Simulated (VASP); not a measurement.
# CaMg15S16 in VASP: single point with PBEsol

Aim: the single point of CaMg15S16 with PBEsol.

All numbers are computed with VASP 6.6.1; they aren't measurements. Logs are shortened: lines on timing, memory, paths and dates and some standing lists are left out, and cuts for length are marked.

## (1) The cell of the first run

The typed cell holds 64 atoms: a = 10.428 Å, b = 10.428 Å, c = 10.428 Å, α = 90.00°, β = 90.00°, γ = 90.00°.

## (2) Single point, PBEsol

Input file INCAR:

```
SYSTEM = CaMg15S16
PREC = Accurate ; ENCUT = 520
EDIFF = 1E-6 ; ISMEAR = -1
SIGMA = 0.05 ; LREAL = Auto
LASPH = .True. ; NELM = 100
ALGO = Normal ; ISIF = 2
LWAVE = .False. ; LCHARG = .True.
GGA = PS ; LELF = .True.
LVHAR = .True. ; ISYM = 0
NBANDS = 174
```

Input file KPOINTS:

```
Automatic mesh
0
Gamma
  1 1 1
  0.25 0.25 0.25
```

Input file POSCAR:

```
CaMg15S16
1.0
   10.4277278146      0.0000000000      0.0000000000
    0.0000000000     10.4277278146      0.0000000000
    0.0000000000      0.0000000000     10.4277278146
S Mg Ca
32 30 2
Direct
    0.2504630000      0.9986720000      0.0007150000
    0.2506320000      0.9908680000      0.4983580000
    0.2502740000      0.5010720000      0.0085410000
    0.2504560000      0.5089100000      0.4904950000
    0.7504700000      0.9996430000      0.9997590000
    0.7505380000      0.9987770000      0.4990900000
    0.7503800000      0.5003130000      0.0006040000
    0.7504450000      0.5012810000      0.4980860000
    0.9994870000      0.2502380000      0.9992110000
    0.9914970000      0.2504040000      0.4997430000
    0.0001250000      0.7499380000      0.9993000000
    0.9994660000      0.7498890000      0.4995840000
    0.5014740000      0.2500630000      0.9990860000
    0.5096100000      0.2499810000      0.4993680000
    0.5005420000      0.7496900000      0.9990750000
    0.5014550000      0.7497240000      0.4994150000
    0.0003870000      0.0003950000      0.2497360000
    0.9994540000      0.0003090000      0.7493300000
    0.9994520000      0.5000020000      0.2496670000
    0.9913210000      0.5000550000      0.7493850000
    0.5007700000      0.0001610000      0.2494960000
    0.5014710000      0.0001290000      0.7492200000
    0.5014630000      0.4998340000      0.2495200000
    0.5094190000      0.4996540000      0.7490370000
    0.2506210000      0.2490180000      0.2402200000
    0.2504840000      0.2411280000      0.7582660000
    0.2504630000      0.7513900000      0.2480730000
    0.2502880000      0.7591850000      0.7504550000
    0.7505430000      0.2497290000      0.2481160000
    0.7504580000      0.2487590000      0.7506270000
    0.7504650000      0.7504300000      0.2490230000
    0.7503680000      0.7512450000      0.7496870000
    0.0001880000      0.9999230000      0.9996610000
    0.9987120000      0.9983880000      0.4993790000
    0.9986510000      0.5002330000      0.0011170000
    0.9971470000      0.5016440000      0.4979050000
    0.5007410000      0.9997430000      0.9995120000
    0.5022620000      0.9982620000      0.4992050000
    0.5021780000      0.5000100000      0.0010420000
    0.5037370000      0.5014850000      0.4977800000
    0.2504590000      0.2482830000      0.0003030000
    0.2503080000      0.7514800000      0.0008890000
    0.2504400000      0.7509510000      0.4977170000
    0.7504470000      0.2498130000      0.9994680000
    0.7505200000      0.2498470000      0.4991660000
    0.7503700000      0.7501350000      0.9995070000
    0.7504530000      0.7501180000      0.4991810000
    0.2505810000      0.9985900000      0.2479140000
    0.2504860000      0.9991040000      0.7511210000
    0.2504880000      0.5018190000      0.2484500000
    0.7505290000      0.9999150000      0.2492480000
    0.7504760000      0.9998910000      0.7495780000
    0.7504650000      0.5002620000      0.2492350000
    0.7504020000      0.5001520000      0.7495090000
    0.9987310000      0.2500700000      0.2477130000
    0.9971650000      0.2485390000      0.7509510000
    0.0002020000      0.7503310000      0.2493010000
    0.9986450000      0.7517610000      0.7496290000
    0.5022450000      0.2498420000      0.2476470000
    0.5037570000      0.2483800000      0.7508220000
    0.5007340000      0.7501930000      0.2491060000
    0.5021840000      0.7516310000      0.7494060000
    0.2505480000      0.2484360000      0.4977980000
    0.2503860000      0.5015910000      0.7509580000
```

Potentials or basis: VASP PAW PBE potentials, release 64 (S, Mg, Ca_sv).

Run with:

```sh
$ cat potpaw_PBE.64/S/POTCAR potpaw_PBE.64/Mg/POTCAR potpaw_PBE.64/Ca_sv/POTCAR > POTCAR
$ mpirun -np 1 vasp_std > vasp.out
```

OUTCAR:

```text
SYSTEM = CaMg15S16
   PREC = Accurate
   ENCUT = 520
   EDIFF = 1E-6
   ISMEAR = -1
   LREAL = Auto
   LASPH = .True.
   NELM = 100
   ISIF = 2
   GGA = PS
   ISYM = 0

 ion  position               nearest neighbor table
   1  0.250  0.999  0.001-  42 2.58  48 2.58  49 2.60  41 2.60  33 2.61  37 2.61
   2  0.251  0.991  0.498-  43 2.50  48 2.61  38 2.63  34 2.63  49 2.64  63 2.69
   3  0.250  0.501  0.009-  50 2.50  42 2.61  35 2.63  39 2.63  41 2.64  64 2.69
   4  0.250  0.509  0.490-  43 2.53  50 2.53  40 2.64  36 2.64  64 2.72  63 2.72
   5  0.750  1.000  1.000-  51 2.60  46 2.60  33 2.60  37 2.60  44 2.61  52 2.61
   6  0.751  0.999  0.499-  34 2.59  38 2.59  47 2.59  51 2.61  52 2.61  45 2.62
[... 31 lines left out ...]
  37  0.501  1.000  1.000-   5 2.60  21 2.61  15 2.61   1 2.61  22 2.61  13 2.61
  38  0.502  0.998  0.499-   6 2.59  16 2.59  21 2.60  22 2.61   2 2.63  14 2.63
  39  0.502  0.500  0.001-   7 2.59  23 2.59  15 2.60  13 2.61   3 2.63  24 2.63
  40  0.504  0.501  0.498-   8 2.57  16 2.59  23 2.59  24 2.62  14 2.62   4 2.64  53 3.65  47 3.65

  41  0.250  0.248  0.000-  25 2.50  26 2.52   1 2.60   9 2.62  13 2.62   3 2.64
  42  0.250  0.751  0.001-  27 2.58   1 2.58  11 2.61  15 2.61   3 2.61  28 2.61  48 3.64
  43  0.250  0.751  0.498-   2 2.50   4 2.53  27 2.60  12 2.62  16 2.62  28 2.64
  44  0.750  0.250  0.999-  29 2.59  30 2.59  13 2.60   9 2.60   5 2.61   7 2.61  56 3.65  60 3.65

  45  0.751  0.250  0.499-  14 2.51  10 2.51  29 2.62   6 2.62   8 2.62  30 2.62
  46  0.750  0.750  1.000-   5 2.60  31 2.60  11 2.60  32 2.61   7 2.61  15 2.61
  47  0.750  0.750  0.499-   6 2.59   8 2.59  16 2.60  12 2.60  31 2.61  32 2.61  36 3.65  40 3.65

  48  0.251  0.999  0.248-   1 2.58  27 2.58  21 2.61  17 2.61  25 2.61   2 2.61  42 3.64
  49  0.250  0.999  0.751-  28 2.50  26 2.52   1 2.60  22 2.62  18 2.62   2 2.64
  50  0.250  0.502  0.248-   3 2.50   4 2.53  27 2.60  23 2.62  19 2.62  25 2.64
  51  0.751  1.000  0.249-  31 2.60   5 2.60  21 2.60  29 2.61   6 2.61  17 2.61
  52  0.750  1.000  0.750-  32 2.59  30 2.60  18 2.60  22 2.60   5 2.61   6 2.61  60 3.65  56 3.65

  53  0.750  0.500  0.249-   7 2.59   8 2.59  19 2.60  23 2.60  31 2.61  29 2.61  40 3.65  36 3.65

  54  0.750  0.500  0.750-  20 2.51  24 2.51  32 2.62   7 2.62  30 2.62   8 2.62
  55  0.999  0.250  0.248-  29 2.59   9 2.59  17 2.60  19 2.61  25 2.63  10 2.63
  56  0.997  0.249  0.751-  30 2.57  18 2.59   9 2.59  10 2.62  20 2.62  26 2.64  44 3.65  52 3.65

  57  0.000  0.750  0.249-  31 2.60  11 2.61  17 2.61  27 2.61  12 2.61  19 2.61
  58  0.999  0.752  0.750-  32 2.59  18 2.59  11 2.60  12 2.61  28 2.63  20 2.63
  59  0.502  0.250  0.248-  29 2.59  13 2.59  21 2.60  23 2.61  25 2.63  14 2.63
  60  0.504  0.248  0.751-  30 2.57  22 2.59  13 2.59  24 2.62  14 2.62  26 2.64  52 3.65  44 3.65

  61  0.501  0.750  0.249-  31 2.60  21 2.61  15 2.61  27 2.61  16 2.61  23 2.61
  62  0.502  0.752  0.749-  32 2.59  22 2.59  15 2.60  16 2.61  28 2.63  24 2.63
  63  0.251  0.248  0.498-   2 2.69  25 2.69  10 2.70  14 2.70  26 2.72   4 2.72
  64  0.250  0.502  0.751-   3 2.69  28 2.69  24 2.70  20 2.70  26 2.72   4 2.72

IMPORTANT INFORMATION: All symmetrisations will be switched off!
NOSYMM: (Re-)initialisation of all symmetry stuff for point group C_1.

----------------------------------------------------------------------------------------

                                     Primitive cell

  volume of cell :    1133.8851

  direct lattice vectors                    reciprocal lattice vectors
    10.427727815  0.000000000  0.000000000     0.095898169  0.000000000  0.000000000
     0.000000000 10.427727815  0.000000000     0.000000000  0.095898169  0.000000000
     0.000000000  0.000000000 10.427727815     0.000000000  0.000000000  0.095898169

  length of vectors
    10.427727815 10.427727815 10.427727815     0.095898169  0.095898169  0.095898169

  position of ions in fractional coordinates (direct lattice)
     0.250463000  0.998672000  0.000715000
     0.250632000  0.990868000  0.498358000
     0.250274000  0.501072000  0.008541000
     0.250456000  0.508910000  0.490495000
     0.750470000  0.999643000  0.999759000
     0.750538000  0.998777000  0.499090000
[... 56 lines left out ...]
     0.250548000  0.248436000  0.497798000
     0.250386000  0.501591000  0.750958000

  ion indices of the primitive-cell ions
   primitive index   ion index
                 1           1
                 2           2
                 3           3
                 4           4
                 5           5
                 6           6
[... 56 lines left out ...]
                63          63
                64          64

----------------------------------------------------------------------------------------

 KPOINTS: Automatic mesh

Automatic generation of k-mesh.
 Grid dimensions read from file:
 generate k-points for:    1    1    1

 Generating k-lattice:

  Cartesian coordinates                     Fractional coordinates (reciprocal lattice)
     0.095898169  0.000000000  0.000000000     1.000000000  0.000000000  0.000000000
     0.000000000  0.095898169  0.000000000     0.000000000  1.000000000  0.000000000
     0.000000000  0.000000000  0.095898169     0.000000000  0.000000000  1.000000000

  Length of vectors
     0.095898169  0.095898169  0.095898169

  Shift w.r.t. Gamma in fractional coordinates (k-lattice)
     0.250000000  0.250000000  0.250000000

 Subroutine IBZKPT returns following result:
 ===========================================

 Found      4 irreducible k-points:

 Following reciprocal coordinates:
            Coordinates               Weight
  0.250000  0.250000  0.250000      2.000000
 -0.250000  0.250000  0.250000      2.000000
 -0.250000 -0.250000  0.250000      2.000000
  0.250000 -0.250000  0.250000      2.000000
   k-points           NKPTS =      4   k-points in BZ     NKDIM =      4   number of bands    NBANDS=    174
   number of dos      NEDOS =    301   number of ions     NIONS =     64
   total plane-waves  NPLWV = 512000
   dimension x,y,z NGX =    80 NGY =   80 NGZ =   80
   dimension x,y,z NGXF=   160 NGYF=  160 NGZF=  160
   ions per type =              32  30   2
   NGX,Y,Z   is equivalent  to a cutoff of  12.75, 12.75, 12.75 a.u.
   NGXF,Y,Z  is equivalent  to a cutoff of  25.51, 25.51, 25.51 a.u.
 SYSTEM =  CaMg15S16
   PREC   = accura    normal or accurate (medium, high low for compatibility)
   ISTART =      0    job   : 0-new  1-cont  2-samecut
   ICHARG =      2    charge: 1-file 2-atom 10-const
   ISPIN  =      1    spin polarized calculation?
   LNONCOLLINEAR =      F non collinear calculations
   LSORBIT =      F    spin-orbit coupling
   LASPH  =      T    aspherical Exc in radial PAW
   ENCUT  =  520.0 eV  38.22 Ry    6.18 a.u.  19.39 19.39 19.39*2*pi/ulx,y,z
   NELM   =    100;   NELMIN=  2; NELMDL= -5     # of ELM steps
   EDIFF  = 0.1E-05   stopping-criterion for ELM
   LREAL  =      T    real-space projection
   EDIFFG = 0.1E-04   stopping-criterion for IOM
   NSW    =      0    number of steps for IOM
   IBRION =     -1    ionic relax: 0-MD 1-quasi-New 2-CG
   NFREE  =      0    steps in history (QN), initial steepest desc. (CG)
   ISIF   =      2    stress and relaxation
   ISYM   =      0    0-nonsym 1-usesym 2-fastsym
   POTIM  = 0.5000    time-step for ionic-motion
   TEBEG  =    0.0;   TEEND  =   0.0 temperature during run
   PSTRESS=    0.0 pullay stress
   NELECT =     272.0000    total number of electrons
   NUPDOWN=      -1.0000    fix difference up-down
   EMIN   =  10.00;   EMAX   =-10.00  energy-range for DOS
   EFERMI =   0.00;   METHOD = LEGACY
   ISMEAR =    -1;   SIGMA  =   0.05  broadening in eV -4-tet -1-fermi 0-gaus
   EFERMI_NEDOS =   21; number of points for ismear=-14 and -15
   IALGO  =     38    algorithm
   IMIX   =      4    mixing-type and parameters
     AMIX     =   0.40;   BMIX     =  1.00
     AMIX_MAG =   1.60;   BMIX_MAG =  1.00
  volume/ion in A,a.u.               =      17.72       119.56
  Fermi-wavevector in a.u.,A,eV,Ry     =   1.017204  1.922237 14.078006  1.034704
  Thomas-Fermi vector in A             =   2.150592
   LORBIT       =      0    0 simple, 1 ext, 2 COOP (PROOUT), +10 PAW based schemes
   GGA     = PS    functional components
   LHFCALC =     F    Hartree Fock is set to
   AEXX    =    0.0000 exact exchange contribution
   IVDW    =     0    specifies the selected vdW correction
   LEPSILON=     F    determine dielectric tensor
   LRPA    =     F    only Hartree local field effects (RPA)
 non-spin polarized calculation
  energy-cutoff  :      520.00
  volume of cell :     1133.89
 maximum number of plane-waves:     30532
 NGX is ok and might be reduce to    80
   NGX = 39   NGY = 39   NGZ = 39

 number of electron     272.0000030 magnetization

 Free energy of the ion-electron system (eV)
  ---------------------------------------------------
  ext. energy  EPLUGINS =         0.00000000
  ---------------------------------------------------
  free energy    TOTEN  =      -293.54958014 eV

  energy without entropy =     -293.54958014  energy(sigma->0) =     -293.54958014

 E-fermi :   4.9321     XC(G=0):  -9.8678

 val. band max:        3.5976309780   @ k =   0.2500   0.2500   0.2500
 cond. band min:       6.9223734709   @ k =  -0.2500  -0.2500   0.2500
 fundamental gap:      3.3247424929
 Fermi energy:         4.9321288294

 k-point     1 :       0.2500    0.2500    0.2500
  band No.  band energies     occupation
      1     -34.9960      2.00000
      2     -34.9903      2.00000
      3     -16.2679      2.00000
      4     -16.2318      2.00000
      5     -16.2202      2.00000
      6     -16.2105      2.00000
[... 593 lines left out ...]
    147       8.2305      0.00000
    148       8.2641      0.00000
 [bands above 148 left out]

------------------------ aborting loop because EDIFF is reached ----------------------------------------

  FORCE on cell =-STRESS in cart. coord.  units (eV):
  Direction    XX          YY          ZZ          XY          YZ          ZX
  --------------------------------------------------------------------------------------
  -------------------------------------------------------------------------------------
  Total       -1.2154632     -1.2232535     -1.2260924     -0.0131480     -0.0379314     -0.0074483
  in kB       -1.7174469     -1.7284547     -1.7324661     -0.0185781     -0.0535970     -0.0105244
  external PRESSURE =      -1.7261226 kB  Pullay stress =       0.0000000 kB

 VOLUME and BASIS-vectors are now :
 -----------------------------------------------------------------------------
  energy-cutoff  :      520.00
  volume of cell :     1133.89
      direct lattice vectors                 reciprocal lattice vectors
    10.427727815  0.000000000  0.000000000     0.095898169  0.000000000  0.000000000
     0.000000000 10.427727815  0.000000000     0.000000000  0.095898169  0.000000000
     0.000000000  0.000000000 10.427727815     0.000000000  0.000000000  0.095898169

 POSITION                                       TOTAL-FORCE (eV/Angst)
 -----------------------------------------------------------------------------------
      2.61176     10.41388      0.00746         0.000419     -0.000020     -0.000021
      2.61352     10.33250      5.19674        -0.007479     -0.024673     -0.008998
      2.60979      5.22504      0.08906         0.007892      0.007291      0.023991
      2.61169      5.30677      5.11475        -0.000182      0.014649     -0.013636
      7.82570     10.42401     10.42521        -0.000382      0.000584     -0.000958
      7.82641     10.41497      5.20437        -0.001368     -0.002584     -0.001722
[... 56 lines left out ...]
      2.61265      2.59062      5.19090        -0.000639      0.003767      0.002370
      2.61096      5.23045      7.83079        -0.000326     -0.002555     -0.003302
 -----------------------------------------------------------------------------------
    total drift:                               -0.016566     -0.000748      0.025409

  FREE ENERGIE OF THE ION-ELECTRON SYSTEM (eV)
  ---------------------------------------------------
  free  energy   TOTEN  =      -293.5495801362 eV

  energy  without entropy=     -293.5495801362  energy(sigma->0) =     -293.54958014
```

Run time: 28 min. Hardware: 1 thread of AMD EPYC 7R43 (Zen 3), shared host; peak memory 1.2 GiB.

Results:

```yaml
Free_energy: -293.5496 eV
Pressure: -0.2 GPa
Largest_force: 0.028 eV/Å
Band_gap_on_the_k_mesh: 3.32 eV
```

Forces in eV/Å, atoms in the order of the input:
```
S    0.000  0.000  0.000
S   -0.007 -0.025 -0.009
S    0.008  0.007  0.024
S    0.000  0.015 -0.014
S    0.000  0.001 -0.001
S   -0.001 -0.003 -0.002
S    0.001  0.001  0.000
S   -0.001  0.000  0.001
S   -0.001 -0.002 -0.001
S   -0.024 -0.009 -0.009
S    0.002  0.000  0.000
S   -0.001 -0.003  0.000
S    0.001  0.003  0.000
S    0.021  0.006  0.006
S    0.003  0.002  0.002
S    0.002  0.001  0.003
S   -0.003 -0.003 -0.003
S    0.001 -0.001 -0.001
S    0.000 -0.003 -0.001
S   -0.020 -0.006 -0.007
S   -0.004  0.000  0.001
S    0.002  0.004 -0.001
S    0.002  0.001  0.001
S    0.025  0.009  0.007
S   -0.007 -0.006 -0.026
S    0.000 -0.014  0.015
S   -0.001  0.000  0.000
S    0.007  0.025  0.006
S   -0.001 -0.001 -0.003
S    0.001 -0.002 -0.001
S    0.000 -0.001 -0.001
S    0.003  0.002 -0.001
Mg   0.000  0.000  0.002
Mg   0.003  0.002 -0.001
Mg  -0.002 -0.001  0.001
Mg   0.000  0.000  0.001
Mg  -0.002  0.000  0.001
Mg   0.001 -0.001  0.000
Mg  -0.002  0.002 -0.002
Mg   0.002  0.000 -0.002
Mg   0.000 -0.001  0.002
Mg   0.002 -0.001 -0.002
Mg   0.000  0.001 -0.003
Mg   0.000  0.001  0.001
Mg   0.001  0.001  0.003
Mg  -0.001  0.000  0.001
Mg  -0.001  0.000  0.002
Mg  -0.002  0.001  0.002
Mg  -0.001 -0.002  0.001
Mg  -0.001  0.000 -0.001
Mg   0.000  0.001  0.002
Mg  -0.002  0.001  0.001
Mg  -0.001 -0.001  0.002
Mg  -0.002  0.000  0.001
Mg   0.002 -0.002  0.002
Mg   0.000  0.002  0.002
Mg   0.000  0.000  0.000
Mg  -0.002  0.001 -0.002
Mg   0.002  0.001 -0.002
Mg   0.002  0.000  0.000
Mg  -0.001 -0.001  0.001
Mg  -0.002 -0.001  0.001
Ca  -0.001  0.004  0.002
Ca   0.000 -0.003 -0.003
```

Caveat: the k points lie up to 0.60 Å⁻¹ apart; the PAW data sets were made with another functional, which shifts forces and pressure a little; a shifted mesh leaves out Γ, where band edges can lie.
